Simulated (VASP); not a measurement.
# SrBe3 (Fm-3m) in VASP: single point with PBEsol

Aim: the single point of SrBe3 with PBEsol.

Program: VASP 6.6.1. These are calculated values, not measurements. Logs are shortened: lines on timing, memory, paths and dates and some standing lists are left out, and cuts for length are marked.

### Step 1. The cell of the first run

Symmetry: Fm-3m, No. 225, cubic system. The conventional cell has a = 6.305 Å, b = 6.305 Å, c = 6.305 Å, α = 90.00°, β = 90.00°, γ = 90.00°. Within 3.6 Å of Sr (site symmetry m-3m) lie 14 Be at 2.73 to 3.15 Å. Be (site symmetry m-3m) has 8 Be at 2.73 Å and 6 Sr at 3.15 Å within 3.6 Å. Be (site symmetry -43m) has 4 Sr at 2.73 Å and 10 Be at 2.73 to 3.15 Å within 3.6 Å.

### Step 2. Single point, PBEsol

Contents of INCAR:

```
  ALGO = Normal
  EDIFF = 1E-6
  ENCUT = 600
  GGA = PS
  GGA_COMPAT = False
  ISIF = 2
  ISMEAR = 0
  LASPH = True
  LCHARG = False
  LREAL = False
  LWAVE = False
  NBANDS = 16
  NELM = 120
  PREC = Accurate
  SIGMA = 0.1
```

Contents of KPOINTS:

```
k-points
0
Gamma
  5 5 5
```

Contents of POSCAR:

```
SrBe3
1.0
    0.0000000000      3.1526063652      3.1526063652
    3.1526063652      0.0000000000      3.1526063652
    3.1526063652      3.1526063652      0.0000000000
Sr Be
1 3
Direct
    0.0000000000      0.0000000000      0.0000000000
    0.5000000000      0.5000000000      0.5000000000
    0.2500000000      0.2500000000      0.2500000000
    0.7500000000      0.7500000000      0.7500000000
```

Potentials or basis: VASP PAW PBE potentials, release 64 (Sr_sv, Be).

Command:

```
cat potpaw_PBE.64/Sr_sv/POTCAR potpaw_PBE.64/Be/POTCAR > POTCAR
mpirun -np 1 vasp_std > vasp.out
```

OUTCAR:

```text
EDIFF = 1E-6
   ENCUT = 600
   GGA = PS
   ISIF = 2
   ISMEAR = 0
   LASPH = True
   LREAL = False
   NELM = 120
   PREC = Accurate

 ion  position               nearest neighbor table
   1  0.000  0.000  0.000-   4 2.73   3 2.73   4 2.73   3 2.73   4 2.73   4 2.73   3 2.73   3 2.73
                             2 3.15   2 3.15   2 3.15   2 3.15   2 3.15   2 3.15
   2  0.500  0.500  0.500-   1 3.15   1 3.15   1 3.15   1 3.15   1 3.15   1 3.15
   3  0.250  0.250  0.250-   1 2.73   1 2.73   1 2.73   1 2.73
   4  0.750  0.750  0.750-   1 2.73   1 2.73   1 2.73   1 2.73

  LATTYP: Found a face centered cubic cell.
 ALAT       =     6.3052127304

  Lattice vectors:

 A1 = (   0.0000000000,   3.1526063652,   3.1526063652)
 A2 = (   3.1526063652,   0.0000000000,   3.1526063652)
 A3 = (   3.1526063652,   3.1526063652,   0.0000000000)

Analysis of symmetry for initial positions (statically):
=====================================================================
 Subroutine PRICEL returns:
 Original cell was already a primitive cell.

 Routine SETGRP: Setting up the symmetry group for a
 face centered cubic supercell.

 Subroutine GETGRP returns: Found 48 space group operations
 (whereof 48 operations were pure point group operations)
 out of a pool of 48 trial point group operations.

The static configuration has the point symmetry O_h .

Analysis of symmetry for dynamics (positions and initial velocities):
=====================================================================
 Subroutine PRICEL returns:
 Original cell was already a primitive cell.

 Routine SETGRP: Setting up the symmetry group for a
 face centered cubic supercell.

 Subroutine GETGRP returns: Found 48 space group operations
 (whereof 48 operations were pure point group operations)
 out of a pool of 48 trial point group operations.

The dynamic configuration has the point symmetry O_h .

 Subroutine INISYM returns: Found 48 space group operations
 (whereof 48 operations are pure point group operations),
 and found     1 'primitive' translations

----------------------------------------------------------------------------------------

                                     Primitive cell

  volume of cell :      62.6670

  direct lattice vectors                    reciprocal lattice vectors
     0.000000000  3.152606365  3.152606365    -0.158598931  0.158598931  0.158598931
     3.152606365  0.000000000  3.152606365     0.158598931 -0.158598931  0.158598931
     3.152606365  3.152606365  0.000000000     0.158598931  0.158598931 -0.158598931

  length of vectors
     4.458458678  4.458458678  4.458458678     0.274701407  0.274701407  0.274701407

  position of ions in fractional coordinates (direct lattice)
     0.000000000  0.000000000  0.000000000
     0.500000000  0.500000000  0.500000000
     0.250000000  0.250000000  0.250000000
     0.750000000  0.750000000  0.750000000

  ion indices of the primitive-cell ions
   primitive index   ion index
                 1           1
                 2           2
                 3           3
                 4           4

----------------------------------------------------------------------------------------

 KPOINTS: k-points

Automatic generation of k-mesh.
 Grid dimensions read from file:
 generate k-points for:    5    5    5

 Generating k-lattice:

  Cartesian coordinates                     Fractional coordinates (reciprocal lattice)
    -0.031719786  0.031719786  0.031719786     0.200000000  0.000000000  0.000000000
     0.031719786 -0.031719786  0.031719786     0.000000000  0.200000000  0.000000000
     0.031719786  0.031719786 -0.031719786     0.000000000  0.000000000  0.200000000

  Length of vectors
     0.054940281  0.054940281  0.054940281

  Shift w.r.t. Gamma in fractional coordinates (k-lattice)
     0.000000000  0.000000000  0.000000000

 Subroutine IBZKPT returns following result:
 ===========================================

 Found     10 irreducible k-points:

 Following reciprocal coordinates:
            Coordinates               Weight
  0.000000  0.000000  0.000000      1.000000
  0.200000  0.000000  0.000000      8.000000
  0.400000  0.000000  0.000000      8.000000
  0.200000  0.200000  0.000000      6.000000
  0.400000  0.200000  0.000000     24.000000
 -0.400000  0.200000  0.000000     24.000000
 -0.200000  0.200000  0.000000     12.000000
  0.400000  0.400000  0.000000      6.000000
 -0.400000  0.400000  0.000000     12.000000
 -0.400000  0.400000  0.200000     24.000000
   k-points           NKPTS =     10   k-points in BZ     NKDIM =     10   number of bands    NBANDS=     16
   number of dos      NEDOS =    301   number of ions     NIONS =      4
   total plane-waves  NPLWV =  46656
   dimension x,y,z NGX =    36 NGY =   36 NGZ =   36
   dimension x,y,z NGXF=    72 NGYF=   72 NGZF=   72
   ions per type =               1   3
   NGX,Y,Z   is equivalent  to a cutoff of  13.42, 13.42, 13.42 a.u.
   NGXF,Y,Z  is equivalent  to a cutoff of  26.85, 26.85, 26.85 a.u.
 SYSTEM =  unknown system
   PREC   = accura    normal or accurate (medium, high low for compatibility)
   ISTART =      0    job   : 0-new  1-cont  2-samecut
   ICHARG =      2    charge: 1-file 2-atom 10-const
   ISPIN  =      1    spin polarized calculation?
   LNONCOLLINEAR =      F non collinear calculations
   LSORBIT =      F    spin-orbit coupling
   LASPH  =      T    aspherical Exc in radial PAW
   ENCUT  =  600.0 eV  44.10 Ry    6.64 a.u.   8.90  8.90  8.90*2*pi/ulx,y,z
   NELM   =    120;   NELMIN=  2; NELMDL= -5     # of ELM steps
   EDIFF  = 0.1E-05   stopping-criterion for ELM
   LREAL  =      F    real-space projection
   EDIFFG = 0.1E-04   stopping-criterion for IOM
   NSW    =      0    number of steps for IOM
   IBRION =     -1    ionic relax: 0-MD 1-quasi-New 2-CG
   NFREE  =      0    steps in history (QN), initial steepest desc. (CG)
   ISIF   =      2    stress and relaxation
   ISYM   =      2    0-nonsym 1-usesym 2-fastsym
   POTIM  = 0.5000    time-step for ionic-motion
   TEBEG  =    0.0;   TEEND  =   0.0 temperature during run
   PSTRESS=    0.0 pullay stress
   NELECT =      16.0000    total number of electrons
   NUPDOWN=      -1.0000    fix difference up-down
   EMIN   =  10.00;   EMAX   =-10.00  energy-range for DOS
   EFERMI =   0.00;   METHOD = LEGACY
   ISMEAR =     0;   SIGMA  =   0.10  broadening in eV -4-tet -1-fermi 0-gaus
   EFERMI_NEDOS =   21; number of points for ismear=-14 and -15
   IALGO  =     38    algorithm
   IMIX   =      4    mixing-type and parameters
     AMIX     =   0.40;   BMIX     =  1.00
     AMIX_MAG =   1.60;   BMIX_MAG =  1.00
  volume/ion in A,a.u.               =      15.67       105.72
  Fermi-wavevector in a.u.,A,eV,Ry     =   1.038568  1.962610 14.675573  1.078624
  Thomas-Fermi vector in A             =   2.173059
   LORBIT       =      0    0 simple, 1 ext, 2 COOP (PROOUT), +10 PAW based schemes
   GGA     = PS    functional components
   LHFCALC =     F    Hartree Fock is set to
   AEXX    =    0.0000 exact exchange contribution
   IVDW    =     0    specifies the selected vdW correction
   LEPSILON=     F    determine dielectric tensor
   LRPA    =     F    only Hartree local field effects (RPA)
 non-spin polarized calculation
 Gauss-broadening in eV      SIGMA  =   0.10
  energy-cutoff  :      600.00
  volume of cell :       62.67
 maximum number of plane-waves:      2107
   NGX = 17   NGY = 17   NGZ = 17

 number of electron      16.0000000 magnetization

 Free energy of the ion-electron system (eV)
  ---------------------------------------------------
  ext. energy  EPLUGINS =         0.00000000
  ---------------------------------------------------
  free energy    TOTEN  =       -10.82495237 eV

  energy without entropy =      -10.81816960  energy(sigma->0) =      -10.82156099

 E-fermi :   3.0624     XC(G=0):  -9.6641

 val. band max:        3.0322197763   @ k =   0.2000   0.2000   0.0000
 cond. band min:       3.1254404410   @ k =  -0.4000   0.4000   0.0000
 fundamental gap:      0.0932206647
 Fermi energy:         3.0623755949

 k-point     1 :       0.0000    0.0000    0.0000
  band No.  band energies     occupation
      1     -30.3561      2.00000
      2     -12.5799      2.00000
      3     -12.5799      2.00000
      4     -12.5799      2.00000
      5      -3.3018      2.00000
      6       2.8639      1.99500
[... 8 lines left out ...]
     15       9.5385      0.00000
     16      10.7660      0.00000

 k-point     2 :       0.2000    0.0000    0.0000
  band No.  band energies     occupation
      1     -30.3517      2.00000
      2     -12.6819      2.00000
      3     -12.5934      2.00000
      4     -12.5934      2.00000
      5      -2.7815      2.00000
      6       1.7844      2.00000
[... 8 lines left out ...]
     15       9.0877      0.00000
     16      10.1263      0.00000

 k-point     3 :       0.4000    0.0000    0.0000
  band No.  band energies     occupation
      1     -30.3446      2.00000
      2     -12.8387      2.00000
      3     -12.6148      2.00000
      4     -12.6148      2.00000
      5      -1.4985      2.00000
      6       0.2217      2.00000
[... 8 lines left out ...]
     15      10.3372      0.00000
     16      12.0308      0.00000

 k-point     4 :       0.2000    0.2000    0.0000
  band No.  band energies     occupation
      1     -30.3503      2.00000
      2     -12.6751      2.00000
      3     -12.6179      2.00000
      4     -12.6179      2.00000
      5      -2.6174      2.00000
      6       2.2366      2.00000
[... 8 lines left out ...]
     15       9.3915      0.00000
     16       9.3915      0.00000
[... 58 lines left out ...]
 k-point     8 :       0.4000    0.4000    0.0000
  band No.  band energies     occupation
      1     -30.3407      2.00000
      2     -12.8160      2.00000
      3     -12.6791      2.00000
      4     -12.6791      2.00000
      5      -1.0966      2.00000
      6       1.0494      2.00000
[... 8 lines left out ...]
     15      10.2529      0.00000
     16      10.2529      0.00000

 k-point     9 :      -0.4000    0.4000    0.0000
  band No.  band energies     occupation
      1     -30.3393      2.00000
      2     -12.8109      2.00000
      3     -12.7312      2.00000
      4     -12.6736      2.00000
      5      -0.3341      2.00000
      6       0.6895      2.00000
[... 8 lines left out ...]
     15      10.6594      0.00000
     16      12.1206      0.00000

 k-point    10 :      -0.4000    0.4000    0.2000
  band No.  band energies     occupation
      1     -30.3402      2.00000
      2     -12.7931      2.00000
      3     -12.7300      2.00000
      4     -12.6693      2.00000
      5      -0.5261      2.00000
      6       0.7733      2.00000
[... 8 lines left out ...]
     15      10.3669      0.00000
     16      11.8015      0.00000

------------------------ aborting loop because EDIFF is reached ----------------------------------------

  FORCE on cell =-STRESS in cart. coord.  units (eV):
  Direction    XX          YY          ZZ          XY          YZ          ZX
  --------------------------------------------------------------------------------------
  -------------------------------------------------------------------------------------
  Total        0.1186662      0.1186662      0.1186662      0.0000000      0.0000000     -0.0000000
  in kB        3.0338804      3.0338804      3.0338804      0.0000000      0.0000000     -0.0000000
  external PRESSURE =       3.0338804 kB  Pullay stress =       0.0000000 kB

 VOLUME and BASIS-vectors are now :
 -----------------------------------------------------------------------------
  energy-cutoff  :      600.00
  volume of cell :       62.67
      direct lattice vectors                 reciprocal lattice vectors
     0.000000000  3.152606365  3.152606365    -0.158598931  0.158598931  0.158598931
     3.152606365  0.000000000  3.152606365     0.158598931 -0.158598931  0.158598931
     3.152606365  3.152606365  0.000000000     0.158598931  0.158598931 -0.158598931

 POSITION                                       TOTAL-FORCE (eV/Angst)
 -----------------------------------------------------------------------------------
      0.00000      0.00000      0.00000         0.000000      0.000000     -0.000000
      3.15261      3.15261      3.15261         0.000000      0.000000     -0.000000
      1.57630      1.57630      1.57630        -0.000000     -0.000000     -0.000000
      4.72891      4.72891      4.72891         0.000000      0.000000      0.000000
 -----------------------------------------------------------------------------------
    total drift:                               -0.000000      0.000000      0.000000

  FREE ENERGIE OF THE ION-ELECTRON SYSTEM (eV)
  ---------------------------------------------------
  free  energy   TOTEN  =       -10.8249523672 eV

  energy  without entropy=      -10.8181696047  energy(sigma->0) =      -10.82156099
```

It took 16 s on 1 thread of AMD EPYC (Zen 3), shared host; peak memory 0.17 GiB.

Results:

| Property | Result |
| --- | --- |
| Free energy | -10.8250 eV |
| Pressure | 0.3 GPa |
| Band gap on the k mesh | zero (bands 8 and 9 overlap by 0.54 eV) |

Caveat: the PAW data sets were made with another functional, which shifts forces and pressure a little.

The gap in the log of VASP goes by the Fermi energy; the results here count the filled bands.